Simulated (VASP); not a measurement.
# CuSnF6 (P1) in VASP: single point with PBE+U

Aim: the single point of CuSnF6 with PBE+U.

Everything below comes from runs of VASP 6.6.1. Logs are shortened: lines on timing, memory, paths and dates and some standing lists are left out, and cuts for length are marked.

**1. The cell of the first run**

The typed cell holds 8 atoms: a = 5.018 Å, b = 5.020 Å, c = 5.235 Å, α = 62.70°, β = 89.77°, γ = 59.56°.

**2. Single point, PBE+U, collinear spin**

The input, INCAR:

```
SYSTEM = CuSnF6
PREC = Accurate ; ENCUT = 520
EDIFF = 1E-6 ; ISMEAR = -1
SIGMA = 0.1 ; LREAL = .False.
LASPH = .True. ; NELM = 150
ALGO = Normal ; ISIF = 2
LWAVE = .False. ; LCHARG = .False.
ISPIN = 2 ; MAGMOM = 0.01 0.03 0.13 0.04 0.07 0.05 0.71 0
LORBIT = 11 ; LMAXMIX = 4
LDAU = .True. ; LDAUTYPE = 2
LDAUL = -1 2 -1 ; LDAUU = 0 2.38 0
LDAUJ = 0 0 0 ; LDAUPRINT = 1
GGA = PE ; NBANDS = 48
```

The input, KPOINTS:

```
Automatic mesh
0
Gamma
  4 5 4
  0.5 0.5 0.5
```

The input, POSCAR:

```
CuSnF6
1.0
    2.4914100000      4.3552620000     -0.0012080000
   -2.4934270000      4.3564270000     -0.0548080000
   -2.4446220000      1.4234860000      4.4053920000
F Cu Sn
6 1 1
Direct
    0.3751350000      0.5836810000      0.2113570000
    0.0123540000      0.1736180000      0.2155240000
    0.7853790000      0.7604520000      0.2425360000
    0.6460870000      0.4021690000      0.7883400000
    0.0150680000      0.7949880000      0.7613890000
    0.2111170000      0.2119940000      0.7958540000
    0.4813790000      0.0270970000      0.4524840000
    0.0520390000      0.9705900000      0.0209410000
```

Potentials or basis: VASP PAW PBE potentials, release 64 (F, Cu, Sn_d).

Command:

```bash
$ cat potpaw_PBE.64/F/POTCAR potpaw_PBE.64/Cu/POTCAR potpaw_PBE.64/Sn_d/POTCAR > POTCAR
$ mpirun -np 1 vasp_std > vasp.out
```

OUTCAR:

```text
SYSTEM = CuSnF6
   PREC = Accurate
   ENCUT = 520
   EDIFF = 1E-6
   ISMEAR = -1
   LREAL = .False.
   LASPH = .True.
   NELM = 150
   ISIF = 2
   ISPIN = 2
   LORBIT = 11
   GGA = PE

 ion  position               nearest neighbor table
   1  0.375  0.584  0.211-   8 1.56   7 2.22
   2  0.012  0.174  0.216-   8 1.69   7 2.25
   3  0.785  0.760  0.243-   8 2.13   7 2.14
   4  0.646  0.402  0.788-   8 1.86
   5  0.015  0.795  0.761-   8 1.98
   6  0.211  0.212  0.796-   8 1.78
   7  0.481  0.027  0.452-   3 2.14   1 2.22   2 2.25
   8  0.052  0.971  0.021-   1 1.56   2 1.69   6 1.78   4 1.86   5 1.98   3 2.13

  LATTYP: Found a triclinic cell.
 ALAT       =     4.9851252977
 B/A-ratio  =     1.0069605540
 C/A-ratio  =     1.0682281285
 COS(alpha) =     0.0142897643
 COS(beta)  =     0.4859261460
 COS(gamma) =     0.4970074465

  Lattice vectors:

 A1 = (  -4.9848370000,   0.0011650000,  -0.0536000000)
 A2 = (  -2.4934270000,   4.3564270000,  -0.0548080000)
 A3 = (  -2.5402150000,  -1.4223210000,  -4.4589920000)

Analysis of symmetry for initial positions (statically):
=====================================================================
 Subroutine PRICEL returns:
 Original cell was already a primitive cell.

 Routine SETGRP: Setting up the symmetry group for a
 triclinic supercell.

 Subroutine GETGRP returns: Found  1 space group operations
 (whereof  1 operations were pure point group operations)
 out of a pool of  2 trial point group operations.

The static configuration has the point symmetry C_1 .

Analysis of symmetry for dynamics (positions and initial velocities):
=====================================================================
 Subroutine PRICEL returns:
 Original cell was already a primitive cell.

 Routine SETGRP: Setting up the symmetry group for a
 triclinic supercell.

 Subroutine GETGRP returns: Found  1 space group operations
 (whereof  1 operations were pure point group operations)
 out of a pool of  2 trial point group operations.

The dynamic configuration has the point symmetry C_1 .

Analysis of structural, dynamic, and magnetic symmetry:
=====================================================================
 Subroutine PRICEL returns:
 Original cell was already a primitive cell.

 Routine SETGRP: Setting up the symmetry group for a
 triclinic supercell.

 Subroutine GETGRP returns: Found  1 space group operations
 (whereof  1 operations were pure point group operations)
 out of a pool of  2 trial point group operations.

The overall configuration has the point symmetry C_1 .

 Subroutine INISYM returns: Found  1 space group operations
 (whereof  1 operations are pure point group operations),
 and found     1 'primitive' translations

----------------------------------------------------------------------------------------

                                     Primitive cell

  volume of cell :      96.4244

  direct lattice vectors                    reciprocal lattice vectors
     2.491410000  4.355262000 -0.001208000     0.199843517  0.115308061  0.073637590
    -2.493427000  4.356427000 -0.054808000    -0.198999010  0.113795750 -0.147197801
    -2.444622000  1.423486000  4.405392000    -0.002420971  0.001447365  0.225183443

  length of vectors
     5.017512565  5.019824532  5.235452969     0.242189750  0.272428470  0.225201108

[... 107 lines left out ...]
   ISMEAR =    -1;   SIGMA  =   0.10  broadening in eV -4-tet -1-fermi 0-gaus
   EFERMI_NEDOS =   21; number of points for ismear=-14 and -15
   IALGO  =     38    algorithm
   IMIX   =      4    mixing-type and parameters
     AMIX     =   0.40;   BMIX     =  1.00
     AMIX_MAG =   1.60;   BMIX_MAG =  1.00
  volume/ion in A,a.u.               =      12.05        81.34
  Fermi-wavevector in a.u.,A,eV,Ry     =   1.450009  2.740120 28.606620  2.102527
  Thomas-Fermi vector in A             =   2.567671
   LORBIT       =     11    0 simple, 1 ext, 2 COOP (PROOUT), +10 PAW based schemes
 LDA+U is selected, type is set to LDAUTYPE =  2
   angular momentum for each species LDAUL =    -1    2   -1
   U (eV)           for each species LDAUU =   0.0  2.4  0.0
   J (eV)           for each species LDAUJ =   0.0  0.0  0.0
   GGA     = PE    functional components
   LHFCALC =     F    Hartree Fock is set to
   AEXX    =    0.0000 exact exchange contribution
   IVDW    =     0    specifies the selected vdW correction
   LEPSILON=     F    determine dielectric tensor
   LRPA    =     F    only Hartree local field effects (RPA)
 spin polarized calculation
  energy-cutoff  :      520.00
  volume of cell :       96.42
 maximum number of plane-waves:      2610
 NGX is ok and might be reduce to    40
   NGX = 19   NGY = 19   NGZ = 19

atom =   7  type =  2  l = 2

 onsite density matrix

spin component  1

  0.9769  0.0047 -0.0003  0.0002 -0.0009
  0.0047  0.9769 -0.0002 -0.0007 -0.0003
 -0.0003 -0.0002  0.9719 -0.0000 -0.0010
  0.0002 -0.0007 -0.0000  0.9799 -0.0067
 -0.0009 -0.0003 -0.0010 -0.0067  0.9771

spin component  2

  0.9677 -0.0006 -0.0056 -0.0534  0.0458
 -0.0006  0.9720 -0.0031 -0.0316  0.0266
 -0.0056 -0.0031  0.9669 -0.0382  0.0317
 -0.0534 -0.0316 -0.0382  0.5997  0.3219
  0.0458  0.0266  0.0317  0.3219  0.6907

 occupancies and eigenvectors

  o =  0.3062  v =  0.0000  0.0000  0.0000  0.0000  0.0000 -0.1060 -0.0618 -0.0755 -0.7473  0.6487      0.0000  0.0000  0.0000  0.0000  0.0000  0.0000  0.0000  0.0000  0.0000  0.0000
  o =  0.9693  v =  0.0000  0.0000  0.0000  0.0000  0.0000  0.0631  0.0336  0.6343  0.4600  0.6172      0.0000  0.0000  0.0000  0.0000  0.0000  0.0000  0.0000  0.0000  0.0000  0.0000
  o =  0.9709  v =  0.0722  0.0455  0.6337  0.4617  0.6148  0.0000  0.0000  0.0000  0.0000  0.0000      0.0000  0.0000  0.0000  0.0000  0.0000  0.0000  0.0000  0.0000  0.0000  0.0000
  o =  0.9709  v =  0.0000  0.0000  0.0000  0.0000  0.0000 -0.5932  0.6818 -0.3170  0.2204  0.1850      0.0000  0.0000  0.0000  0.0000  0.0000  0.0000  0.0000  0.0000  0.0000  0.0000
  o =  0.9717  v =  0.0000  0.0000  0.0000  0.0000  0.0000  0.3180 -0.2885 -0.7008  0.4009  0.4047      0.0000  0.0000  0.0000  0.0000  0.0000  0.0000  0.0000  0.0000  0.0000  0.0000
  o =  0.9721  v =  0.6680 -0.6785  0.2171 -0.1814 -0.1157  0.0000  0.0000  0.0000  0.0000  0.0000      0.0000  0.0000  0.0000  0.0000  0.0000  0.0000  0.0000  0.0000  0.0000  0.0000
  o =  0.9726  v =  0.2331 -0.1898 -0.7405  0.3913  0.4561  0.0000  0.0000  0.0000  0.0000  0.0000      0.0000  0.0000  0.0000  0.0000  0.0000  0.0000  0.0000  0.0000  0.0000  0.0000
  o =  0.9788  v =  0.0000  0.0000  0.0000  0.0000  0.0000  0.7292  0.6685 -0.0181 -0.1440  0.0149      0.0000  0.0000  0.0000  0.0000  0.0000  0.0000  0.0000  0.0000  0.0000  0.0000
  o =  0.9817  v =  0.6983  0.7082 -0.0310 -0.0937 -0.0321  0.0000  0.0000  0.0000  0.0000  0.0000      0.0000  0.0000  0.0000  0.0000  0.0000  0.0000  0.0000  0.0000  0.0000  0.0000
  o =  0.9854  v = -0.0806  0.0045 -0.0438 -0.7694  0.6321  0.0000  0.0000  0.0000  0.0000  0.0000      0.0000  0.0000  0.0000  0.0000  0.0000  0.0000  0.0000  0.0000  0.0000  0.0000

 number of electron      66.9999984 magnetization       0.9765226

 Free energy of the ion-electron system (eV)
  ---------------------------------------------------
  ext. energy  EPLUGINS =         0.00000000
  ---------------------------------------------------
  free energy    TOTEN  =       -26.43527179 eV

  energy without entropy =      -26.39752836  energy(sigma->0) =      -26.41640008

 E-fermi :   0.6499     XC(G=0): -10.0521

 val. band max:        0.3561054917   @ k =  -0.3750   0.5000   0.3750
 cond. band min:       0.9052215680   @ k =  -0.1250   0.3000   0.3750
 fundamental gap:      0.5491160764
 Fermi energy:         0.6498900495

 spin component 1

 k-point     1 :       0.1250    0.1000    0.1250
  band No.  band energies     occupation
      1     -24.5578      1.00000
      2     -22.7605      1.00000
      3     -21.5464      1.00000
      4     -20.2757      1.00000
      5     -20.0355      1.00000
      6     -19.7256      1.00000
[... 2297 lines left out ...]
     44      16.1760      0.00000
     45      16.8452      0.00000

 [... further k-points ...]

 [bands above 45 left out]

------------------------ aborting loop because EDIFF is reached ----------------------------------------

  FORCE on cell =-STRESS in cart. coord.  units (eV):
  Direction    XX          YY          ZZ          XY          YZ          ZX
  --------------------------------------------------------------------------------------
  -------------------------------------------------------------------------------------
  Total       33.5827120     16.6988623     24.7895597     -4.9094030      1.8595515     10.6828264
  in kB      558.0068071    277.4665368    411.9007137    -81.5741229     30.8981113    177.5047180
  external PRESSURE =     415.7913525 kB  Pullay stress =       0.0000000 kB

 VOLUME and BASIS-vectors are now :
 -----------------------------------------------------------------------------
  energy-cutoff  :      520.00
  volume of cell :       96.42
      direct lattice vectors                 reciprocal lattice vectors
     2.491410000  4.355262000 -0.001208000     0.199843517  0.115308061  0.073637590
    -2.493427000  4.356427000 -0.054808000    -0.198999010  0.113795750 -0.147197801
    -2.444622000  1.423486000  4.405392000    -0.002420971  0.001447365  0.225183443

 POSITION                                       TOTAL-FORCE (eV/Angst)
 -----------------------------------------------------------------------------------
     -1.03744      4.47744      0.89867        17.900822     -0.678688     12.581568
     -0.92900      1.11695      0.93994        -6.582609      7.765465      7.354537
     -0.53234      7.07863      1.02584        -1.813982      0.310922      0.774409
     -1.32030      5.68809      3.45012        -3.577117     -0.619021     -3.100219
     -3.80601      4.61276      3.31063        -0.436721     -1.429011     -1.380200
     -1.94817      2.97589      3.49417         3.325134      5.334561     -4.972531
      0.02560      2.85868      1.99130         1.021650      0.018343      0.617819
     -2.34164      4.48476      0.03899        -9.837178    -10.702572    -11.875384
 -----------------------------------------------------------------------------------
    total drift:                                0.000247     -0.002292     -0.000157

  FREE ENERGIE OF THE ION-ELECTRON SYSTEM (eV)
  ---------------------------------------------------
  free  energy   TOTEN  =       -26.4352717933 eV

  energy  without entropy=      -26.3975283638  energy(sigma->0) =      -26.41640008

 total charge

# of ion       s       p       d       tot
------------------------------------------
    1        1.761   4.546   0.000   6.307
    2        1.753   4.456   0.000   6.209
    3        1.743   4.308   0.000   6.050
    4        1.744   4.387   0.000   6.132
    5        1.744   4.338   0.000   6.083
    6        1.749   4.411   0.000   6.160
    7        0.176   0.131   9.065   9.372
    8        0.985   1.748  11.061  13.795
--------------------------------------------------
tot         11.657  28.324  20.126  60.107

 magnetization (x)

# of ion       s       p       d       tot
------------------------------------------
    1        0.000   0.007   0.000   0.007
    2        0.000   0.027   0.000   0.027
    3        0.001   0.108   0.000   0.109
    4        0.000   0.029   0.000   0.029
    5        0.000   0.058   0.000   0.059
    6        0.000   0.040   0.000   0.041
    7        0.000   0.001   0.686   0.687
    8       -0.001  -0.001   0.005   0.003
--------------------------------------------------
tot          0.001   0.269   0.691   0.961
```

Wall time 9.1 min (1 thread of Intel Xeon Platinum 8259CL at 2.50GHz (Skylake/Cascade Lake), shared host); peak memory 0.47 GiB.

Results:

```
Free energy                                           : -26.4353 eV
Pressure                                              : 41.6 GPa
Largest force                                         : 21.891 eV/Å
Band gap on the k mesh                                : 0.55 eV (least direct gap 0.63 eV)
Net moment                                            : 0.98 μB per cell
Site moments                                          : F +0.01, +0.03, +0.11, +0.06, +0.04 (each value once); Cu +0.69; Sn +0.00 μB
Valence electrons inside the program's atomic spheres : F 6.31, 6.21, 6.05, 6.13, 6.08, 6.16; Cu 9.37; Sn 13.79
```

Forces in eV/Å, atoms in the order of the input:
```
F    17.901  -0.679  12.582
F    -6.583   7.765   7.355
F    -1.814   0.311   0.774
F    -3.577  -0.619  -3.100
F    -0.437  -1.429  -1.380
F     3.325   5.335  -4.973
Cu    1.022   0.018   0.618
Sn   -9.837 -10.703 -11.875
```

Stress tensor (GPa, compression positive):
```
55.80 -8.16 17.75
-8.16 27.75  3.09
17.75  3.09 41.19
```

Eigenvalues of the final occupation matrices:
```csv
site,spin,trace,eigenvalues
site 7 d,1,4.88,0.97 0.97 0.97 0.98 0.99
site 7 d,2,4.20,0.31 0.97 0.97 0.97 0.98
```

Caveat: the stress differs along the axes, from 28 to 56 GPa; semilocal functionals underestimate gaps, and a narrow one can read as zero; spin-orbit coupling is left out, which moves the levels of the heavy elements; a shifted mesh leaves out Γ, where band edges can lie; a cell with one magnetic atom can't hold antiferromagnetic order, which such compounds often take; forces of over 1 eV/Å act on the atoms, so gaps and moduli don't describe the material at rest. A k mesh can miss the band edges.
